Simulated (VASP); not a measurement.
Calculation: PBE GGA, VASP's PBE PAW potentials (set 64) (plane waves; VASP).

Input for VASP

File POSCAR:
```
NaF(110) slab
1
    3.3195965673     0.0000000000     0.0000000000
    0.0000000000     4.6946190562    -0.0000000000
   -0.0000000000    -0.0000000000    25.1681397100
Na F
6 6
Direct
  0.0000000000   0.0000000000   0.3351290000
  0.5000000000   0.5000000000   0.4010770000
  0.0000000000   0.0000000000   0.4670260000
  0.5000000000   0.5000000000   0.5329740000
  0.0000000000   0.0000000000   0.5989230000
  0.5000000000   0.5000000000   0.6648710000
  0.5000000000   0.0000000000   0.4010770000
  0.0000000000   0.5000000000   0.3351290000
  0.5000000000   0.0000000000   0.5329740000
  0.0000000000   0.5000000000   0.4670260000
  0.5000000000   0.0000000000   0.6648710000
  0.0000000000   0.5000000000   0.5989230000
```

KPOINTS:
```
Automatic mesh
0
Gamma
6 4 1
0 0 0
```

### INCAR
```
SYSTEM = NaF(110) slab
PREC = Normal
ENCUT = 450
EDIFF = 1E-5
NELM = 100
ALGO = Normal
LREAL = .FALSE.
LASPH = .TRUE.
ISMEAR = 0
SIGMA = 0.05
GGA = PE
LWAVE = .TRUE.
LCHARG = .FALSE.
NELMIN = 4
LDIPOL = .TRUE.
IDIPOL = 3
DIPOL = 0.5 0.5 0.5
IBRION = 2
ISIF = 2
NSW = 50
EDIFFG = -0.03
```

POTCAR, in this order: Na_pv F (PBE.64 set). Program: vasp_std.

What will the output report for the number of irreducible k-points (NKPTS), largest plane-wave count, number of space-group operations, FFT grid (NGX, NGY, NGZ)?

- number of irreducible k-points (NKPTS): 12
- largest plane-wave count: 8576
- number of space-group operations: 8
- FFT grid (NGX, NGY, NGZ): 18 × 24 × 140

The cell is a thin slab with vacuum, built from NaF (rock salt): (110) face.
